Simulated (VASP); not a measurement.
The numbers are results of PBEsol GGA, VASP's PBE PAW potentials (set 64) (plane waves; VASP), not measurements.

Input for VASP

**KPOINTS**
```
Automatic
0
gamma
9 9 9
0 0 0
```

**INCAR**
```
NEDOS = 1001   ! DOS grid
NELM = 100
LOPTICS = T
LCHARG = F
LASPH = T   ! aspherical one-centre terms
GGA = PS
NBANDS = 36
SIGMA = 0.01
ISMEAR = 0
PREC = Accurate
CSHIFT = 0.1
ENCUT = 400   ! plane-wave cut-off (eV)
ALGO = Normal   ! blocked Davidson
EDIFF = 1E-7
LREAL = F   ! projection in real space or not
LWAVE = F
SYSTEM = KBr
LMAXMIX = 4   ! l cut-off of mixed one-centre charges
```

POSCAR:
```
KBr
1
   -0.0000000000     3.2781482420     3.2781482420
    3.2781482420     0.0000000000     3.2781482420
    3.2781482420     3.2781482420     0.0000000000
K Br
1 1
Direct
  0.0000000000   0.0000000000   0.0000000000
  0.5000000000   0.5000000000   0.5000000000
```

POTCAR, in this order: K_sv Br (PBE.64 set). Program: vasp_std.

The run wrote:

**OUTCAR**
```
 ion  position               nearest neighbor table
   1  0.000  0.000  0.000-   2 3.28   2 3.28   2 3.28   2 3.28   2 3.28   2 3.28
   2  0.500  0.500  0.500-   1 3.28   1 3.28   1 3.28   1 3.28   1 3.28   1 3.28
  LATTYP: Found a face centered cubic cell.
 ALAT       =     6.5562964840
 Subroutine PRICEL returns:
 Original cell was already a primitive cell.
 Subroutine GETGRP returns: Found 48 space group operations
The static configuration has the point symmetry O_h .
The dynamic configuration has the point symmetry O_h .
 Subroutine INISYM returns: Found 48 space group operations
 Subroutine IBZKPT returns following result:
 Found     35 irreducible k-points:

 Following reciprocal coordinates:
            Coordinates               Weight
  0.000000  0.000000  0.000000      1.000000
  0.111111  0.000000  0.000000      8.000000
  0.222222  0.000000  0.000000      8.000000
  0.333333  0.000000  0.000000      8.000000
  0.444444  0.000000  0.000000      8.000000
  0.111111  0.111111  0.000000      6.000000
  0.222222  0.111111  0.000000     24.000000
  0.333333  0.111111  0.000000     24.000000
  0.444444  0.111111  0.000000     24.000000
 -0.444444  0.111111  0.000000     24.000000
 -0.333333  0.111111  0.000000     24.000000
 -0.222222  0.111111  0.000000     24.000000
 -0.111111  0.111111  0.000000     12.000000
  0.222222  0.222222  0.000000      6.000000
  0.333333  0.222222  0.000000     24.000000
  0.444444  0.222222  0.000000     24.000000
 -0.444444  0.222222  0.000000     24.000000
 -0.333333  0.222222  0.000000     24.000000
 -0.222222  0.222222  0.000000     12.000000
  0.333333  0.333333  0.000000      6.000000
  0.444444  0.333333  0.000000     24.000000
 -0.444444  0.333333  0.000000     24.000000
 -0.333333  0.333333  0.000000     12.000000
  0.444444  0.444444  0.000000      6.000000
...
```

### OSZICAR
```
       N       E                     dE             d eps       ncg     rms          rms(c)
DAV:   1     0.100276704287E+03    0.10028E+03   -0.48999E+03  2520   0.318E+02
DAV:   2    -0.225981433489E+01   -0.10254E+03   -0.94744E+02  3076   0.118E+02
DAV:   3    -0.650922065945E+01   -0.42494E+01   -0.42078E+01  3276   0.208E+01
DAV:   4    -0.662136294219E+01   -0.11214E+00   -0.11203E+00  3520   0.281E+00
DAV:   5    -0.662162116830E+01   -0.25823E-03   -0.25822E-03  3116   0.149E-01    0.318E+00
DAV:   6    -0.646390575928E+01    0.15772E+00   -0.34070E-02  2972   0.926E-01    0.244E+00
DAV:   7    -0.645234371027E+01    0.11562E-01   -0.36773E-02  3140   0.716E-01    0.104E+00
DAV:   8    -0.645811292866E+01   -0.57692E-02   -0.52568E-03  3116   0.280E-01    0.130E-01
DAV:   9    -0.645920456863E+01   -0.10916E-02   -0.55065E-04  3072   0.849E-02    0.805E-02
DAV:  10    -0.645944864003E+01   -0.24407E-03   -0.14424E-04  2920   0.361E-02    0.139E-02
DAV:  11    -0.645947163867E+01   -0.22999E-04   -0.14350E-05  3028   0.120E-02    0.317E-03
DAV:  12    -0.645947301740E+01   -0.13787E-05   -0.10496E-06  3048   0.387E-03    0.268E-03
DAV:  13    -0.645947303335E+01   -0.15949E-07   -0.59830E-08  3068   0.104E-03
   1 F= -.64594730E+01 E0= -.64594730E+01  d E =-.134023E-23
 imaginary and real dielectric function
```

**OUTCAR**
```
------------------------ aborting loop because EDIFF is reached ----------------------------------------
  FORCE on cell =-STRESS in cart. coord.  units (eV):
  Direction    XX          YY          ZZ          XY          YZ          ZX
  --------------------------------------------------------------------------------------
  Total       -0.0038500     -0.0038500     -0.0038500     -0.0000000      0.0000000      0.0000000
  in kB       -0.0875510     -0.0875510     -0.0875510     -0.0000000      0.0000000      0.0000000
  external PRESSURE =      -0.0875510 kB  Pullay stress =       0.0000000 kB
  volume of cell :       70.46
      direct lattice vectors                 reciprocal lattice vectors
     0.000000000  3.278148242  3.278148242    -0.152525134  0.152525134  0.152525134
     3.278148242  0.000000000  3.278148242     0.152525134 -0.152525134  0.152525134
     3.278148242  3.278148242  0.000000000     0.152525134  0.152525134 -0.152525134
  FREE ENERGIE OF THE ION-ELECTRON SYSTEM (eV)
  ---------------------------------------------------
  free  energy   TOTEN  =        -6.4594730334 eV

  energy  without entropy=       -6.4594730334  energy(sigma->0) =       -6.45947303

 plasma frequency squared (from intraband transitions) (eV^2)
  --------------------------------------------------------------------------------------
       0.000      -0.000       0.000
       0.000       0.000      -0.000
       0.000       0.000       0.000

 plasma frequency squared (from interband transitions, int dw w eps(2)(w)) (eV^2)
  --------------------------------------------------------------------------------------
     260.899       0.000       0.000      -0.000       0.000      -0.000
       0.000       0.000     260.899       0.000       0.000      -0.000
       0.000       0.000       0.000       0.000     260.899       0.000
```
(Selected blocks of OUTCAR.)

### OUTCAR
```
 val. band max:       -1.7471987709   @ k =   0.0000   0.0000   0.0000

 cond. band min:       2.5802397245   @ k =   0.0000   0.0000   0.0000


 Fermi energy:        -1.6806416831

 k-point     1 :       0.0000    0.0000    0.0000
  band No.  band energies     occupation
      1     -29.3176      2.00000
      2     -14.0792      2.00000
      3     -12.8616      2.00000
      4     -12.8616      2.00000
      5     -12.8616      2.00000
      6      -1.7472      2.00000
      7      -1.7472      2.00000
      8      -1.7472      2.00000
      9       2.5802      0.00000
     10       5.7817      0.00000
     11       5.7817      0.00000
     12       5.7817      0.00000
     13       6.6340      0.00000
     14       6.6340      0.00000
     15       9.6916      0.00000
     16      13.5507      0.00000
     17      13.5507      0.00000
     18      13.5507      0.00000
     19      14.0271      0.00000
     20      14.0271      0.00000
     21      14.0271      0.00000
     22      16.1121      0.00000
     23      16.1121      0.00000
     24      19.0969      0.00000
     25      19.2618      0.00000
     26      19.2618      0.00000
     27      19.2618      0.00000
     28      23.0036      0.00000
     29      23.0036      0.00000
     30      23.2956      0.00000
     31      23.2956      0.00000
     32      23.2956      0.00000
     33      23.9976      0.00000
     34      23.9976      0.00000
     35      23.9976      0.00000
     36      26.4306      0.00000

 k-point     2 :       0.1111    0.0000    0.0000
  band No.  band energies     occupation
      1     -29.3168      2.00000
      2     -14.1018      2.00000
      3     -12.8623      2.00000
      4     -12.8623      2.00000
      5     -12.8303      2.00000
      6      -1.9416      2.00000
      7      -1.7925      2.00000
      8      -1.7925      2.00000
      9       2.9075      0.00000
     10       5.6866      0.00000
     11       5.9329      0.00000
     12       5.9329      0.00000
...
```

The compound is KBr in the rock salt structure. It was relaxed first.
